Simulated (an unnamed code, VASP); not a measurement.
# Hf2BPNF2 (Hf2NF2 MXene under honeycomb BP, AC) in two plane-wave programs

One calculation is typed for both programs; each brings its own data sets. How far apart do they land? The structure shown is the end of the unnamed-code relaxation below.

Method: plane waves, with VASP 6.6.1 beside it; PBE with D4, in the unnamed code.

**1. The starting structure**

The cell holds 7 atoms: 2 F, 2 Hf, 1 N, 1 P and 1 B. Its edges and angles: a = 3.228 Å, b = 3.228 Å, c = 46.234 Å, α = 90.0°, β = 90.0°, γ = 120.0°. Vacuum lies along c.

As a file:

```cif
data_structure
_symmetry_space_group_name_H-M 'P 1'
_symmetry_Int_Tables_number 1
_cell_length_a 3.2275
_cell_length_b 3.2275
_cell_length_c 46.2341
_cell_angle_alpha 90.000
_cell_angle_beta 90.000
_cell_angle_gamma 120.000
_cell_volume 417.10
loop_
_atom_site_label
_atom_site_type_symbol
_atom_site_fract_x
_atom_site_fract_y
_atom_site_fract_z
_atom_site_occupancy
F1 F 0.33333 0.66667 0.41257 1
F2 F 0.66667 0.33333 0.52040 1
Hf3 Hf 0.66667 0.33333 0.44185 1
Hf4 Hf 0.33333 0.66667 0.49190 1
N5 N 0.00000 0.00000 0.46690 1
P6 P 0.33333 0.66667 0.58598 1
B7 B 0.00000 0.00000 0.58601 1
```

**2. The unnamed code: relaxation, PBE with D4**

The unnamed code runs on its default PAW (the set named soft_2) files.

This run makes the geometry at which the two programs are then compared.

File input.yaml:

```yaml
crystal:
  lattice:
    - [3.21375, 0.0, 0.0]
    - [-1.606875, 2.7831891414, 0.0]
    - [0.0, 0.0, 46.2340795577]
  atoms:
    - { symbol: F, position: [0.3333333333, 0.6666666667, 0.4174409912] }
    - { symbol: Hf, position: [0.6666666667, 0.3333333333, 0.4406381655], spin: 1.0 }
    - { symbol: "N", position: [0.0, 0.0, 0.4680971263] }
    - { symbol: Hf, position: [0.3333333333, 0.6666666667, 0.4955560871], spin: 1.0 }
    - { symbol: F, position: [0.6666666667, 0.3333333333, 0.5187532614] }
    - { symbol: P, position: [0.3333333333, 0.6666666667, 0.5825590088] }
    - { symbol: B, position: [0.0, 0.0, 0.5825590088] }
  periodic: [true, true, false]
magnetization:
  spin_polarized: true
kpoints:
  mp_grid: { grid: [12, 12, 1] }
hamiltonian:
  xc: pbe
  dispersion: d4
scf:
  occupations: { method: fermi_dirac, width: 0.05 }
  convergence: { dr2_threshold: 1.0e-09 }
relax:
  f_tol: 0.004
  max_steps: 90
  cell: {}
output:
  write_potential: true
  write_density: true
  volumetric_format: npy
```

Launch:

```console
dft run input.yaml --threads 4 --pin off --max-ram 6144MiB --backend cpu --events-out ev --progress --plain --runs-dir out
```

Numbers of over 12 decimals in the logs are rounded to 6 here.

What it wrote:

```text
Warning: relax.cell: scf.convergence.dr2_threshold = 1e-9 eV is looser than the 2.25108787197e-10 eV advised for a relaxation that steers and ends on the stress (1e-10 eV for each atom of the cell: 7, times the square of relax.cell.stress_2d_tol = 0.05 N/m over 17.6 Å (the atoms' height at the walk's start and 5 Å past either face), 2.835e-2 GPa, over a crystal's default 0.05). What an SCF threshold leaves in a stress goes as its square root, and in the free energy as the threshold itself, and one threshold admits the most on a small cell: [figures from the program's tests cut] Set scf.convergence.dr2_threshold to 2.25108787197e-10 eV or tighter. [rest of the remark cut]
Engine: dft, aarch64-unknown-linux-gnu
Pseudopotentials: kind: paw
Pseudopotential: F, paw, valence charge 7, recommended cutoff 420 eV (normal), F.paw
Pseudopotential: Hf, paw, valence charge 26, recommended cutoff 420 eV (normal), Hf.paw
Pseudopotential: N, paw, valence charge 5, recommended cutoff 420 eV (normal), N.paw
Pseudopotential: P, paw, valence charge 5, recommended cutoff 420 eV (normal), P.paw
Pseudopotential: B, paw, valence charge 3, recommended cutoff 420 eV (normal), B.paw
Functional definition: PBE
  parameter kappa = 0.804
  parameter beta = 0.066725
  exchange = pbe_x(kappa = kappa, mu = beta*pi^2/3)
  correlation = pbe_c(beta = beta)
Crystal: 7 atoms, lattice volume = 413.540 Å³
Basis set: ecut = 420 eV, 8207 PW (Γ), exchange–correlation on 48×48×640 points (8 copies of the dense FFT grid, shifted against one another)
Bands: 49, of which v1, the nominal top of the filled ones, is band 40 counted from 1 (39 counted from 0)
Symmetry: 6 space group operations
Space group: P3m1 (ITA 156), of the structure as read, at distance tolerance 7.5e-5 Å
Magnetic group: BNS 156.49 (UNI 1279), of the structure as read, at distance tolerance 7.5e-5 Å
k-points: 19 of 144 (time reversal used)
Non-local potential: F, projectors of the file, l = 0: 2, l = 1: 2, l = 2: 1
Non-local potential: Hf, projectors of the file, l = 0: 3, l = 1: 2, l = 2: 2, l = 3: 3
Non-local potential: N, projectors of the file, l = 0: 2, l = 1: 2, l = 2: 1
Non-local potential: P, projectors of the file, l = 0: 2, l = 1: 2, l = 2: 2
Non-local potential: B, projectors of the file, l = 0: 2, l = 1: 2, l = 2: 1
PAW form: soft (Blöchl's): semilocal exchange-correlation on the pseudo side does not see the compensation charge
PAW one-centre angular grid: F, 110 points (default); XC on 64 Gauss nodes
PAW one-centre angular grid: Hf, 590 points (default); XC on 64 Gauss nodes
PAW one-centre angular grid: N, 110 points (default); XC on 64 Gauss nodes
PAW one-centre angular grid: P, 110 points (default); XC on 64 Gauss nodes
PAW one-centre angular grid: B, 110 points (default); XC on 64 Gauss nodes
Initial density: superposition of atomic densities (neutral atoms: chi_scale 0, normalization atom)
Starting moments: Σ|m| = 2 μB on 2 of 7 sites
Initial wavefunctions: pseudopotential atomic-orbital guess
Functional: x = pbe(κ = 0.804, μ = 0.219515), c = pbe(β = 0.066725)
SCF iter   1: F=—  HF=-34365.906112 eV  |F-HF|=—  |Δ(HF+E_count)|=         —  Δρ=2.77e-2 (↑2.77e-2 ↓2.69e-2)  dr2=2.03e1  dr2_m=1.29e-1  M=0.622 μB ∫|m|=0.699 μB  β_m=0.30  ethr=3.10e-3  ⟨swp⟩=16.2  Hψ=12920  notcnv=0  defer=4
Mixer restart at iter 1: flushing history
preconditioner: auto → LDOS  [metal: Δε(μ)=0.095 eV  Ē_g=14.327 eV  σ=0.050 eV  W_gap=0.44  n_scr=30 (ndim 8)  ℏωp=14.5 eV  f_vac=0.757  D(μ)=1.63/eV (n_scr^D=12)]
spin=Collinear: LDOS preconditioning applied to the charge; magnetization (m = ρ↑ − ρ↓) channel mixes plain (no charge-response kernel on spin).
SCF iter   2: F=—  HF=-34362.261926 eV  |F-HF|=—  |Δ(HF+E_count)|=    3.64e0  Δρ=1.46e-2 (↑1.46e-2 ↓1.37e-2)  dr2=5.96e0  dr2_m=7.99e-2  M=0.470 μB ∫|m|=0.562 μB  β_m=0.46  ethr=3.10e-3  ⟨swp⟩=4.3  Hψ=4465  notcnv=0  defer=90
SCF iter   3: F=—  HF=-34361.075233 eV  |F-HF|=—  |Δ(HF+E_count)|=    1.19e0  Δρ=4.16e-3 (↑4.16e-3 ↓3.74e-3)  dr2=8.39e-1  dr2_m=1.87e-2  M=0.253 μB ∫|m|=0.327 μB  β_m=0.56  ethr=3.10e-3  ⟨swp⟩=6.3  Hψ=4759  notcnv=0  defer=104
SCF iter   4: F=—  HF=-34361.108045 eV  |F-HF|=—  |Δ(HF+E_count)|=   3.28e-2  Δρ=2.37e-3 (↑2.37e-3 ↓2.09e-3)  dr2=1.21e-1  dr2_m=7.62e-3  M=0.173 μB ∫|m|=0.236 μB  β_m=0.76  ethr=1.06e-3  ⟨swp⟩=4.1  Hψ=3279  notcnv=0  defer=98
[...]
the starting moments were not kept: the SCF closed with an absolute magnetisation of 1.3e-6 μB, where they sum to 2 μB in size (2 sites). That is at most 0.1 of that sum. Measured as dr2_m measures the in/out step, that magnetisation stands 1.5e-13 eV from none, at or under the dr2_threshold of 1.0e-9 eV: it is no larger than a step whose dr2_m would equal this threshold.
SCF 11 converged in 4 iterations: F = -34362.055848 eV  dr2 = 3.79e-10
relax step  11: F+E_penalty+E_count = -34362.05584848 eV  Δ(F+E_penalty+E_count) = -1.258e-4 eV  max|allowed force component| = 1.073e-3 eV/Å  Δτ_max = 0.0000 Å  P = +0.007 N/m  Ω = 417.095 Å³  fix = [c, alpha, beta]  reactions: c +0.000 N/m  stress off target by 6.57e-3 N/m on what of the cell is left free  SCF on the basis re-selected at this cell (its energy is not comparable with the rows above)  (4 SCF iters)
basis re-selected at this cell: Δ(F+E_penalty+E_count) = -1.258e-4 eV, ΔP = +0.001 N/m vs the last step (what re-selecting the basis moved, of the pressure what is left beyond the Pulay correction that the steps carried, after the strain that the cell walked since its last selection, with what the two solves' SCF thresholds leave and, on support functions, any second-order correction that the steps lacked; it is no m [...]
WARN: The output density's exchange-correlation potential varies sharply where the density is thin. Do not read a vacuum level from v_tot or v_xc, or from such a field of the output density. On a cell that repeats whose density bears no net charge and no dipole along the vacuum's axis use v_es (v_loc + v_h of the components); under efield.dipole_correction with no amplitude use v_es + v_field, which holds any externa [...]
SCF converged after 4 iterations
Magnetization: -0.0000 μB (39.5000 up, 39.5000 down)
Absolute magnetization: 0.0000 μB (∫|ρ↑−ρ↓|, with the PAW one-centre terms)
Spin contamination: 0.0000 ħ² per cell (⟨S²⟩ above its minimum at these occupations)
Per-site moments (μB) at R_I (Å): [(-1.5735287602294934e-8, 0.950065), (-2.261779521472748e-7, 0.904988), (1.3745287728260347e-7, 0.904543), (-1.1582461596690574e-7, 0.904543), (-3.365634047830616e-8, 0.941396), (6.397304098732277e-9, 0.768660), (-6.875061105315634e-9, 0.768660)]
Free energy (F): -34362.055848 eV
Harris-Foulkes:  -34362.055848 eV  (|F-HF|=1.46e-10)
Internal energy: -34362.039582 eV  (E = F + TS)
E sigma→0 (E₀):  -34362.047715 eV
Entropy (-TS):   -0.016266 eV (-2.324 meV/atom)
Fermi energy:    -3.623193 eV
--- Per-component energies (eV) ---
  E_band       = -1627.669454
  E_kinetic    = 1516.025608
  E_local      = -581609.372919  (includes V_loc(G=0)·N_el)
  E_nonlocal   = -2250.637727
  E_hartree    = 289470.559824
  E_xc         = -914.442644
  E_vxc        = -914.111797  (∫ρ·V_xc dr)
  E_paw        = -15029.813679  (= ΣΔE_a)
  E_vpaw       = 2689.308333  (= ΣTr[D̂ρ^β])
  E_aug_tail   = 0.004227  (compensation charges beyond the density's cutoff)
  E_ewald      = 274456.792616
  E_disp       = -1.154888  (pairwise vdW)
  E_smearing   = -0.016266  (= −TS)
  E_closure    = -0.000000  (closes the sum)
  Σ components = -34362.055848   (vs F -34362.055848, Δ=0.00e0)
--- Forces (eV/Å), atoms counted from 1 ---
  atom   1  F      0.00000000    -0.00000000    -0.00012889
  atom   2  Hf    -0.00000000     0.00000000     0.00040667
  atom   3  N      0.00000000    -0.00000000    -0.00107462
  atom   4  Hf     0.00000000    -0.00000000    -0.00011343
  atom   5  F     -0.00000000     0.00000000     0.00076009
  atom   6  P     -0.00000000     0.00000000     0.00036104
  atom   7  B     -0.00000000     0.00000000    -0.00021932
  max |Σ_I F_I| component: 8.45e-6 eV/Å
--- 2D stress c σ (N/m, compression-positive) ---
        0.006565      -0.000000      -0.000000
       -0.000000       0.006565      -0.000000
       -0.000000      -0.000000       0.000000
  P = ½ c Tr σ = 0.0066 N/m
--- Band table (eV; the first three rows and the last of 38) ---
  k-point 0 ↑: bands = [... 36 lower, -6.3885, -6.3885, -4.1504, -4.1504, -3.5682, -3.3532, -2.6397, -1.3214, ... 5 higher]
  k-point 1 ↑: bands = [... 36 lower, -6.9258, -6.5899, -4.4944, -3.9884, -3.4392, -3.2094, -2.2895, -1.8106, ... 5 higher]
  k-point 2 ↑: bands = [... 36 lower, -8.1840, -7.0557, -5.1352, -3.5232, -3.4120, -2.6292, -2.0699, -1.5290, ... 5 higher]
  k-point 18 ↓: bands = [... 36 lower, -9.7563, -4.8130, -3.8619, -3.8272, -3.6828, -3.6318, -1.3300, -0.4657, ... 5 higher]
  the weakly bound empty levels are not read free of the cell's end (no_gap_told)
--- Relaxed structure (9 steps of the walk, 9 accepted, 2 SCFs on fresh bases) ---
  F+E_penalty+E_count = -34362.05584848 eV   max|allowed force component| = 1.073e-3 eV/Å   (the final SCF, on the basis selected at the relaxed cell)
  cell:  # Å, volume = 417.0950 Å³
    - [3.227536, 0, 0]
    - [-1.613768, 2.795128, 0]
    - [0, 0, 46.2340795577]
  atoms:
    - { symbol: F, position: [0.333333, 0.666667, 0.412573] }
    - { symbol: Hf, position: [0.666667, 0.333333, 0.441851] }
    - { symbol: N, position: [7.180133162210039e-17, 1.4727448284591074e-17, 0.466897] }
    - { symbol: Hf, position: [0.333333, 0.666667, 0.491899] }
    - { symbol: F, position: [0.666667, 0.333333, 0.520396] }
    - { symbol: P, position: [0.333333, 0.666667, 0.585982] }
    - { symbol: B, position: [8.03714960130659e-17, 1.472744828459084e-17, 0.586006] }
```

Wall time 4.6 min (4 threads of Arm Neoverse V2, shared host); peak memory 1.1 GiB.

In the SCF lines HF is the Harris–Foulkes energy and dr2 the Hartree energy of the density residual, in eV; the loop may stop once dr2 is under the threshold and the program's other checks hold. Hψ counts applications of the Hamiltonian.

(Part 1 of 2 ends here.)

[Lines on the potential files, build, host, timing and source positions are cut from VASP's logs without a mark.]

[Logs are printed without paths, hosts, clocks, repeated set-up lines and the standing remarks that a program may print on its own settings, such as how far it seeks lower states.]

[Hosts, paths, dates, database ids (printed as entryN), source tags and the programs' standing remarks are cut or masked in the printed files.]

[VASP runs that did not converge can be left out without a line of their own.]
